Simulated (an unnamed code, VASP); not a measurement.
# MoS2 (2H-MoS2 bilayer, 2H (AA')) in two plane-wave programs

One calculation is typed for both programs; each brings its own data sets. How far apart do they land? The cell is taken from a series of runs on this material, whose earlier steps may have relaxed, scaled, displaced or heated it; both programs get it as it stands.

Program: the unnamed code. Level of theory: plane waves, with VASP 6.6.1 beside it; PBE with D3(BJ). Results are calculated unless marked as measured.

## (1) The starting structure

The cell holds 6 atoms: 4 S and 2 Mo. Cell: a = 3.152 Å, b = 3.152 Å, c = 27.195 Å, α = 90.0°, β = 90.0°, γ = 120.0°. Vacuum lies along c.

## (2) VASP: single point, PBE with D3(BJ)

A single point takes one fixed geometry, so differences don't come from the geometry; what else differs is listed under the comparison.

Lines of VASP's logs that name or quote its potential files are left out.

Input file INCAR:

```
SYSTEM = MoS2
PREC = Accurate
ENCUT = 400
EDIFF = 1E-06
NELM = 120
ISMEAR = -1
SIGMA = 0.02585
LREAL = .FALSE.
ALGO = Normal
GGA = PE
IVDW = 12
NBANDS = 32
LASPH = .TRUE.
LORBIT = 11
LWAVE = .FALSE.
LCHARG = .FALSE.
ISIF = 2
LDIPOL = .TRUE.
IDIPOL = 3
DIPOL = 0.5 0.5 0.5
LVHAR = .TRUE.
GGA_COMPAT = .FALSE.
EFERMI = MIDGAP
NELMDL = -8
KPAR = 2
```

Input file POSCAR:

```
MoS2
1.0
    3.1517751255      0.0000000000      0.0000000000
   -1.5758875628      2.7295173257      0.0000000000
    0.0000000000      0.0000000000     27.1948081362
S Mo
4 2
Direct
    0.3333333333      0.6666666666      0.3309455229
    0.3333333333      0.6666666666      0.4461741025
    0.9999999999      1.0000000000      0.5538258975
    0.9999999999      1.0000000000      0.6690544771
    0.9999999999      1.0000000000      0.3885878768
    0.3333333333      0.6666666666      0.6114121232
```

Input file KPOINTS:

```
Automatic mesh
0
Gamma
18 18 1
0 0 0
```

Potentials, in the order of the species: S and Mo_sv (PBE family, release 64).

On the command line:

```sh
mpirun -np 2 vasp_std
```

Numbers of over 12 decimals in the logs are rounded to 6 here.

The program printed:

```text
[banner, memory and clock lines left out]
running    2 mpi-ranks, on    1 nodes
 distrk:  each k-point on    1 cores,    2 groups
 distr:  one band on    1 cores,    1 groups

 POSCAR found type information on POSCAR S Mo
 POSCAR found :  2 types and       6 ions
 LDA part: xc-table for (Slater+PW92), standard interpolation
 POSCAR, INCAR and KPOINTS ok, starting setup
 FFT: planning ... GRIDC
 FFT: planning ... GRID_SOFT
 FFT: planning ... GRID
 WAVECAR not read
 entering main loop
       N       E                     dE             d eps       ncg     rms          rms(c)
DAV:   1     0.376815506724E+03    0.37682E+03   -0.25293E+04  3040   0.113E+03
DAV:   2    -0.202764031936E+02   -0.39709E+03   -0.38851E+03  3080   0.305E+02
DAV:   3    -0.457729193560E+02   -0.25497E+02   -0.25226E+02  2992   0.712E+01
DAV:   4    -0.465159952705E+02   -0.74308E+00   -0.74073E+00  3160   0.121E+01
DAV:   5    -0.465350196375E+02   -0.19024E-01   -0.19011E-01  2960   0.188E+00
DAV:   6    -0.465357499631E+02   -0.73033E-03   -0.73003E-03  3240   0.354E-01
DAV:   7    -0.465357802537E+02   -0.30291E-04   -0.30288E-04  3072   0.589E-02
DAV:   8    -0.465357811656E+02   -0.91192E-06   -0.91185E-06  2536   0.875E-03    0.345E+01
DAV:   9    -0.443916900663E+02    0.21441E+01   -0.19905E+01  2568   0.244E+01    0.132E+01
DAV:  10    -0.440527176982E+02    0.33897E+00   -0.97823E+00  2624   0.163E+01    0.838E+00
DAV:  11    -0.436137385108E+02    0.43898E+00   -0.18171E+00  2816   0.758E+00    0.296E+00
DAV:  12    -0.436306624733E+02   -0.16924E-01   -0.17360E-01  3120   0.200E+00    0.156E+00
DAV:  13    -0.436145906695E+02    0.16072E-01   -0.84859E-02  2760   0.166E+00    0.341E-01
DAV:  14    -0.436143282045E+02    0.26246E-03   -0.37707E-03  2952   0.334E-01    0.217E-01
[...]
DAV:  21    -0.436141734966E+02   -0.43997E-04   -0.26579E-06  2048   0.803E-03    0.225E-03
DAV:  22    -0.436141910154E+02   -0.17519E-04   -0.11204E-06  1984   0.295E-03    0.283E-03
DAV:  23    -0.436141987863E+02   -0.77709E-05   -0.61162E-07  1832   0.307E-03    0.998E-04
DAV:  24    -0.436142030555E+02   -0.42692E-05   -0.26201E-07  1760   0.187E-03    0.758E-04
DAV:  25    -0.436142078565E+02   -0.48010E-05   -0.22688E-07  1760   0.135E-03    0.426E-04
DAV:  26    -0.436142100682E+02   -0.22117E-05   -0.63743E-08  1624   0.589E-04    0.204E-04
DAV:  27    -0.436142119174E+02   -0.18492E-05   -0.84503E-08  1736   0.589E-04    0.208E-04
DAV:  28    -0.436142122341E+02   -0.31674E-06   -0.11593E-08  1496   0.272E-04
   1 F= -.45867919E+02 E0= -.45867919E+02  d E =-.217748E-11
```

Parts of OUTCAR (step 2):

```text
ion  position               nearest neighbor table
   1  0.333  0.667  0.331-   5 2.40   5 2.40   5 2.40
   2  0.333  0.667  0.446-   5 2.40   5 2.40   5 2.40
   3  1.000  0.000  0.554-   6 2.40   6 2.40   6 2.40
   4  1.000  0.000  0.669-   6 2.40   6 2.40   6 2.40
   5  1.000  0.000  0.389-   2 2.40   2 2.40   2 2.40   1 2.40   1 2.40   1 2.40
   6  0.333  0.667  0.611-   3 2.40   3 2.40   3 2.40   4 2.40   4 2.40   4 2.40

  LATTYP: Found a hexagonal cell.
 ALAT       =     3.1517751255
 C/A-ratio  =     8.6284100398

 Subroutine GETGRP returns: Found 12 space group operations
 (whereof  6 operations were pure point group operations)

The static configuration has the point symmetry C_3v.
 The point group associated with its full space group is D_3d.

 Found     37 irreducible k-points:

   k-points           NKPTS =     37   k-points in BZ     NKDIM =     37   number of bands    NBANDS=     32

   dimension x,y,z NGX =    24 NGY =   24 NGZ =  180
   dimension x,y,z NGXF=    48 NGYF=   48 NGZF=  360

   ENCUT  =  400.0 eV  29.40 Ry    5.42 a.u.   5.14  5.14 44.35*2*pi/ulx,y,z

   NELECT =      52.0000    total number of electrons

 k-points in reciprocal lattice and weights: Automatic mesh
   0.00000000  0.00000000  0.00000000       0.003
   0.05555556 -0.00000000  0.00000000       0.019
   0.11111111 -0.00000000  0.00000000       0.019
   0.16666667  0.00000000  0.00000000       0.019
   0.22222222  0.00000000  0.00000000       0.019
   0.27777778  0.00000000  0.00000000       0.019
   0.33333333  0.00000000  0.00000000       0.019
   0.38888889  0.00000000  0.00000000       0.019
   0.44444444  0.00000000  0.00000000       0.019
[...]
0.33333333  0.27777778  0.00000000       0.037
   0.33333333  0.33333333  0.00000000       0.006

 dipolmoment           0.000000      0.000000     -0.000000 electrons x Angstroem

 average (electrostatic) potential at core
       1 -91.3575       2 -91.3781       3 -91.3781       4 -91.3575       5 -81.6267
       6 -81.6267

 E-fermi :   1.0280

 k-point     1 :       0.0000    0.0000    0.0000
  band No.  band energies     occupation
    ...
     22      -1.5084      2.00000
     23      -1.5084      2.00000
     24      -1.3635      2.00000
     25      -0.3405      2.00000
     26       0.4156      2.00000
     27       2.7475      0.00000
     28       2.7475      0.00000
     29       2.7714      0.00000
     30       2.7714      0.00000
     31       2.9509      0.00000
    ...

 k-point     2 :       0.0556   -0.0000    0.0000
  band No.  band energies     occupation
    ...
     22      -1.5860      2.00000
     23      -1.4380      2.00000
     24      -1.1128      2.00000
     25      -0.3447      2.00000
     26       0.3501      2.00000
     27       2.6931      0.00000
     28       2.7023      0.00000
     29       2.8119      0.00000
     30       2.8539      0.00000
     31       2.8624      0.00000
    ...

 k-point     3 :       0.1111   -0.0000    0.0000
  band No.  band energies     occupation
    ...
     22      -1.7927      2.00000
     23      -1.3444      2.00000
     24      -0.9385      2.00000
     25      -0.3790      2.00000
     26       0.1354      2.00000
     27       2.5343      0.00000
     28       2.5700      0.00000
     29       2.5745      0.00000
     30       2.7164      0.00000
     31       2.7228      0.00000
    ...

 Edisp (eV)   -2.25371

  Total      -0.26371    -0.26371    -0.31062     0.00000     0.00000     0.00000
  in kB      -1.80594    -1.80594    -2.12723     0.00000     0.00000     0.00000
  external pressure =       -1.91 kB  Pullay stress =        0.00 kB

  energy-cutoff  :      400.00
  volume of cell :      233.95
      direct lattice vectors                 reciprocal lattice vectors
     3.151775125  0.000000000  0.000000000     0.317281519  0.183182571  0.000000000
    -1.575887563  2.729517326  0.000000000     0.000000000  0.366365141  0.000000000
     0.000000000  0.000000000 27.194808136     0.000000000  0.000000000  0.036771725

 POSITION                                       TOTAL-FORCE (eV/Angst)
 -----------------------------------------------------------------------------------
     -0.00000      1.81968      9.00000         0.000000      0.000000      0.009196
     -0.00000      1.81968     12.13362         0.000000     -0.000000     -0.010891
      3.15178      0.00000     15.06119        -0.000000     -0.000000      0.010891
      3.15178      0.00000     18.19481        -0.000000     -0.000000     -0.009196
      3.15178      0.00000     10.56757        -0.000000      0.000000     -0.000026
     -0.00000      1.81968     16.62724         0.000000     -0.000000      0.000026
 -----------------------------------------------------------------------------------
    total drift:                                0.000001      0.000001     -0.000000

  FREE ENERGIE OF THE ION-ELECTRON SYSTEM (eV)
  ---------------------------------------------------
  free  energy   TOTEN  =       -45.8679192647 eV

  energy  without entropy=      -45.8679192647  energy(sigma->0) =      -45.86791926

 vacuum level on the upper side and lower side of the slab         5.825         5.825

 total charge
# of ion       s       p       d       tot
------------------------------------------
    1        1.364   2.342   0.000   3.706
    2        1.366   2.342   0.000   3.707
    3        1.366   2.342   0.000   3.707
    4        1.364   2.342   0.000   3.706
    5        2.293   6.225   3.959  12.478
    6        2.293   6.225   3.959  12.478
--------------------------------------------------
tot         10.045  21.818   7.918  39.781

[... 3 further parts left out ...]
```

## (3) the unnamed code: single point, PBE with D3(BJ)

The unnamed code runs on its default PAW (the set named soft_2) files.

The same cell, functional, mesh and smearing now go to the unnamed code, which takes its cutoff from its data sets.

Input file input.yaml:

```yaml
crystal:
  lattice:
    - [3.1517751255, 0.0, 0.0]
    - [-1.5758875628, 2.7295173257, 0.0]
    - [0.0, 0.0, 27.1948081362]
  atoms:
    - { symbol: S, position: [0.3333333333, 0.6666666667, 0.3309455229] }
    - { symbol: Mo, position: [0.0, 0.0, 0.3885878768] }
    - { symbol: S, position: [0.3333333333, 0.6666666667, 0.4461741025] }
    - { symbol: S, position: [0.0, 0.0, 0.5538258975] }
    - { symbol: Mo, position: [0.3333333333, 0.6666666667, 0.6114121232] }
    - { symbol: S, position: [0.0, 0.0, 0.6690544771] }
kpoints:
  mp_grid: { grid: [18, 18, 1] }
  band_path:
    path: [[0, 0, 0], [0.5, 0, 0], [0.33333333, 0.33333333, 0], [0, 0, 0]]
    npoints: 16
hamiltonian:
  xc: pbe
  dispersion: d3bj
scf:
  occupations: { method: fermi_dirac, width: 0.02585 }
  convergence: { dr2_threshold: 1.0e-10 }
efield:
  axis: 3
  dipole_correction: true
  ramp_position: 0.97
  ramp_width: 0.06
  amplitude: 0
output:
  dos: { projected: true, e_range: [-6, 5] }
  write_potential: true
  write_density: true
  volumetric_format: npy
  elf: true
```

On the command line:

```sh
dft run input.yaml --threads 2 --pin off --max-ram 3072MiB --backend cpu --events-out ev --progress --plain --runs-dir out
```

The program printed:

```text
Engine: dft, x86_64-unknown-linux-gnu
Pseudopotentials: kind: paw
Pseudopotential: S, paw, valence charge 6, recommended cutoff 420 eV (normal), S.paw
Pseudopotential: Mo, paw, valence charge 14, recommended cutoff 420 eV (normal), Mo.paw
Functional definition: PBE
  parameter kappa = 0.804
  parameter beta = 0.066725
  exchange = pbe_x(kappa = kappa, mu = beta*pi^2/3)
  correlation = pbe_c(beta = beta)
Crystal: 6 atoms, lattice volume = 233.952 Å³
Basis set: ecut = 420 eV, 4531 PW (Γ)
Bands: 32, of which v1, the nominal top of the filled ones, is band 26 counted from 1 (25 counted from 0)
Symmetry: 6 space group operations
k-points: 37 of 324 (time reversal used)
Non-local potential: S, projectors of the file, l = 0: 2, l = 1: 2, l = 2: 2
Non-local potential: Mo, projectors of the file, l = 0: 3, l = 1: 2, l = 2: 2, l = 3: 1
PAW form: soft (Blöchl's): semilocal exchange-correlation on the pseudo side does not see the compensation charge
PAW one-centre angular grid: S, 110 points (default); XC on 64 Gauss nodes
PAW one-centre angular grid: Mo, 590 points (default); XC on 64 Gauss nodes
Initial density: superposition of atomic densities (neutral atoms: chi_scale 0, normalization atom), corrected by the library's trained network
Initial wavefunctions: pseudopotential atomic-orbital guess
Functional: x = pbe(κ = 0.804, μ = 0.219515), c = pbe(β = 0.066725)
SCF iter   1: F=—  HF=-13527.794292 eV  |F-HF|=—  |Δ(HF+E_count)|=         —  Δρ=4.03e-3  dr2=8.53e-2  ethr=1.77e-3  p=0.000 e·Å  D=1.50e-13 V/Å  ΔV_dip=-0.00 eV  dr2_dipole=1.28e-7  V_vac-E_F(+/−)=4.84/4.84 eV  ⟨swp⟩=10.2  Hψ=6659  notcnv=0
efield: sawtooth ramp at fractional position 0.9700 (set: `efield.ramp_position`, or a place that a band, a saddle search or an elastic batch's reference lends), width 0.0600; the density the first Hamiltonian is built on has a dipole p = 0.000 e·Å; the dipole correction subtracts the counter field D = 1.50e-13 V/Å, which shifts the + side's vacuum level by -0.00 eV against the − side's; the planar-averaged density in the ramp window peaks in size at 2.3e-5 e/Å³
preconditioner: auto → Resta (q_TF=auto, 2.123 Å⁻¹)  ε∞=4.5  [insulator: Δε(μ)=1.187 eV  Ē_g=7.787 eV  σ=0.026 eV  W_gap=1.00  n_scr=18 (ndim 8)  ℏωp=14.6 eV  f_vac=0.539  D(μ)=0.00/eV (n_scr^D=0)  ε∞_Penn≈4.5  vacuum switching on, ρ_ref=4.4e-3 e/Å³]
SCF iter   2: F=—  HF=-13527.798835 eV  |F-HF|=—  |Δ(HF+E_count)|=   4.54e-3  Δρ=2.45e-3  dr2=2.93e-2  ethr=1.64e-4  p=-0.000 e·Å  D=-5.04e-5 V/Å  ΔV_dip=0.00 eV  dr2_dipole=1.85e-7  V_vac-E_F(+/−)=4.97/4.97 eV  ⟨swp⟩=3.2  Hψ=2064  notcnv=0  defer=49
SCF iter   3: F=—  HF=-13527.798671 eV  |F-HF|=—  |Δ(HF+E_count)|=   1.63e-4  Δρ=1.56e-3  dr2=1.67e-3  ethr=5.63e-5  p=-0.000 e·Å  D=-1.14e-5 V/Å  ΔV_dip=0.00 eV  dr2_dipole=5.25e-10  V_vac-E_F(+/−)=4.89/4.89 eV  ⟨swp⟩=2.1  Hψ=1632  notcnv=0  defer=49
SCF iter   4: F=—  HF=-13527.801641 eV  |F-HF|=—  |Δ(HF+E_count)|=   2.97e-3  Δρ=1.61e-4  dr2=5.85e-5  ethr=3.21e-6  p=-0.000 e·Å  D=-2.31e-6 V/Å  ΔV_dip=0.00 eV  dr2_dipole=6.19e-9  V_vac-E_F(+/−)=4.85/4.85 eV  ⟨swp⟩=2.3  Hψ=2144  notcnv=0  defer=49
SCF iter   5: F=—  HF=-13527.801667 eV  |F-HF|=—  |Δ(HF+E_count)|=   2.68e-5  Δρ=4.91e-5  dr2=1.08e-5  ethr=1.13e-7  p=0.000 e·Å  D=1.36e-5 V/Å  ΔV_dip=-0.00 eV  dr2_dipole=1.87e-8  V_vac-E_F(+/−)=4.85/4.85 eV  ⟨swp⟩=2.3  Hψ=2126  notcnv=0  defer=49
SCF iter   6: F=—  HF=-13527.801660 eV  |F-HF|=—  |Δ(HF+E_count)|=   7.21e-6  Δρ=3.68e-5  dr2=9.01e-6  ethr=2.07e-8  p=-0.000 e·Å  D=-9.51e-6 V/Å  ΔV_dip=0.00 eV  dr2_dipole=1.52e-8  V_vac-E_F(+/−)=4.85/4.85 eV  ⟨swp⟩=2.4  Hψ=1939  notcnv=0  defer=49
SCF iter   7: F=—  HF=-13527.801666 eV  |F-HF|=—  |Δ(HF+E_count)|=   5.95e-6  Δρ=1.12e-5  dr2=8.67e-7  ethr=1.73e-8  p=-0.000 e·Å  D=-2.37e-6 V/Å  ΔV_dip=0.00 eV  dr2_dipole=9.38e-10  V_vac-E_F(+/−)=4.84/4.84 eV  ⟨swp⟩=2.1  Hψ=1376  notcnv=0  defer=49
SCF iter   8: F=—  HF=-13527.801662 eV  |F-HF|=—  |Δ(HF+E_count)|=   4.00e-6  Δρ=1.86e-6  dr2=2.06e-8  ethr=1.67e-9  p=0.000 e·Å  D=2.67e-9 V/Å  ΔV_dip=-0.00 eV  dr2_dipole=5.77e-13  V_vac-E_F(+/−)=4.84/4.84 eV  ⟨swp⟩=2.1  Hψ=1666  notcnv=0  defer=49
SCF iter   9: F=—  HF=-13527.801662 eV  |F-HF|=—  |Δ(HF+E_count)|=   3.39e-9  Δρ=9.72e-7  dr2=5.73e-9  ethr=3.95e-11  p=-0.000 e·Å  D=-9.47e-7 V/Å  ΔV_dip=0.00 eV  dr2_dipole=9.78e-11  V_vac-E_F(+/−)=4.84/4.84 eV  ⟨swp⟩=2.2  Hψ=2033  notcnv=0  defer=49
SCF iter  10: F=—  HF=-13527.801662 eV  |F-HF|=—  |Δ(HF+E_count)|=  5.75e-10  Δρ=5.73e-7  dr2=1.98e-9  ethr=1.10e-11  p=0.000 e·Å  D=4.02e-7 V/Å  ΔV_dip=-0.00 eV  dr2_dipole=1.98e-11  V_vac-E_F(+/−)=4.84/4.84 eV  ⟨swp⟩=2.2  Hψ=1734  notcnv=0  defer=49
SCF iter  11: F=—  HF=-13527.801662 eV  |F-HF|=—  |Δ(HF+E_count)|=  1.38e-10  Δρ=2.20e-7  dr2=2.79e-10  ethr=3.81e-12  p=0.000 e·Å  D=2.06e-7 V/Å  ΔV_dip=-0.00 eV  dr2_dipole=6.30e-12  V_vac-E_F(+/−)=4.84/4.84 eV  ⟨swp⟩=2.2  Hψ=1404  notcnv=0  defer=49
SCF iter  12: F=-13527.801662 eV  HF=-13527.801662 eV  |F-HF|=1.82e-12  |Δ(HF+E_count)|=  9.09e-12  Δρ=4.73e-8  dr2=2.81e-11  ethr=1.00e-12  p=-0.000 e·Å  D=-2.04e-7 V/Å  ΔV_dip=0.00 eV  dr2_dipole=4.63e-12  V_vac-E_F(+/−)=4.84/4.84 eV  ⟨swp⟩=8.5  Hψ=3155  notcnv=0
SCF 1 converged in 12 iterations: F = -13527.801662 eV  dr2 = 2.81e-11
  greatest PAW one-centre occupation: 0.998 electrons in one spin orbital (limit 2), on the Mo atom at site 4 (counted from 0), in its partial waves of l = 0
NSCF: frozen V_eff on 49 k-points
efield: sawtooth ramp at fractional position 0.9700 (kept from the solve that this one continues, or follows in the run), width 0.0600; the density the first Hamiltonian is built on has a dipole p = -0.000 e·Å; the dipole correction subtracts the counter field D = -2.04e-7 V/Å, which shifts the + side's vacuum level by +0.00 eV against the − side's; the planar-averaged density in the ramp window peaks in size at 2.9e-6 e/Å³
WARN: The output density's exchange-correlation potential varies sharply where the density is thin. Do not read a vacuum level from v_tot or v_xc, or from such a field of the output density. On a cell that repeats whose density bears no net charge and no dipole along the vacuum's axis use v_es (v_loc + v_h of the components); under efield.dipole_correction with no amplitude use v_es + v_field, which holds any externa [...]
SCF converged after 12 iterations
Free energy (F): -13527.801662 eV
Harris-Foulkes:  -13527.801662 eV  (|F-HF|=1.82e-12)
Internal energy: -13527.801662 eV  (E = F + TS)
E sigma→0 (E₀):  -13527.801662 eV
Fermi energy:    2.552500 eV
Dipole field:    D = 0.000002 V/Å  (p = 0.000003 e·Å, saw-weighted, corrected)
Work function:   Φ+ = 4.8422 eV   Φ− = 4.8422 eV
Levels:          The Fermi level and band energies are counted from a zero that moves with the ramp; work functions are not
--- Per-component energies (eV) ---
  E_band       = -767.905070
  E_kinetic    = 1313.414640
  E_local      = -47917.929883  (includes V_loc(G=0)·N_el)
  E_nonlocal   = 398.408793
  E_hartree    = 23277.855890
  E_xc         = -757.545114
  E_vxc        = -810.724771  (∫ρ·V_xc dr)
  E_paw        = -8803.142459  (= ΣΔE_a)
  E_vpaw       = -306.785170  (= ΣTr[D̂ρ^β])
  E_aug_tail   = 0.000081  (compensation charges beyond the density's cutoff)
  E_efield     = 0.000000  (sawtooth field / dipole correction)
  E_vefield    = 0.000000  (∫n·V_field dr)
  E_ewald      = 18963.390356
  E_disp       = -2.253967  (pairwise vdW)
  E_smearing   = -0.000000  (= −TS)
  E_closure    = 0.000000  (closes the sum)
  Σ components = -13527.801662   (vs F -13527.801662, Δ=0.00e0)
--- Band table (eV; the first three rows and the last of 37) ---
  k-point 0: bands = [... 22 lower, 0.0326, 0.1873, 1.2072, 1.9702, 4.2905, 4.2905, 4.3141, 4.3141, ... 2 higher]
  k-point 1: bands = [... 22 lower, 0.1040, 0.4358, 1.2031, 1.9050, 4.2348, 4.2441, 4.3530, 4.3932, ... 2 higher]
  k-point 2: bands = [... 22 lower, 0.2001, 0.6124, 1.1692, 1.6904, 4.0776, 4.1103, 4.1149, 4.2565, ... 2 higher]
  k-point 36: bands = [... 22 lower, -0.6756, -0.6756, 1.4126, 1.5124, 3.2551, 3.2551, 4.1844, 4.7738, ... 2 higher]
```

Run time: 52 s. Hardware: 2 threads of Intel Xeon at 2.50GHz (Skylake/Cascade Lake), shared host; peak memory 0.63 GiB.

## (4) Differences

Known differences besides the potentials themselves: the cutoff is 420 eV in the unnamed code and 400 eV in VASP. Total energies have different zeros and are not compared.

Both answers:

```tsv
quantity	unnamed code	VASP	difference
gap on the k mesh (eV)	1.211	1.225	-0.014
```

A gap on the mesh is an upper bound, since the band edges may lie between its points. Where the cell holds vacuum, a pressure given here is an average over it and none of the material.

## (5) Outcome

| Property | Result |
| --- | --- |
| difference in gap on the k mesh (single point, PBE with D3(BJ)) | -0.014 eV |

What this shows: The difference in gap on the k mesh is -0.014 eV (single point, PBE with D3(BJ)), within the 0.08 eV picked in this series as the mark of a large difference. How closely two codes agree says nothing of how well the functional describes the real material.

[Lines on the potential files, build, host, timing and source positions are cut from VASP's logs without a mark.]

[Logs are printed without paths, hosts, clocks, repeated set-up lines and the standing remarks that a program may print on its own settings, such as how far it seeks lower states.]

[Hosts, paths, dates, database ids (printed as entryN), source tags and the programs' standing remarks are cut or masked in the printed files.]

[VASP runs that did not converge can be left out without a line of their own.]
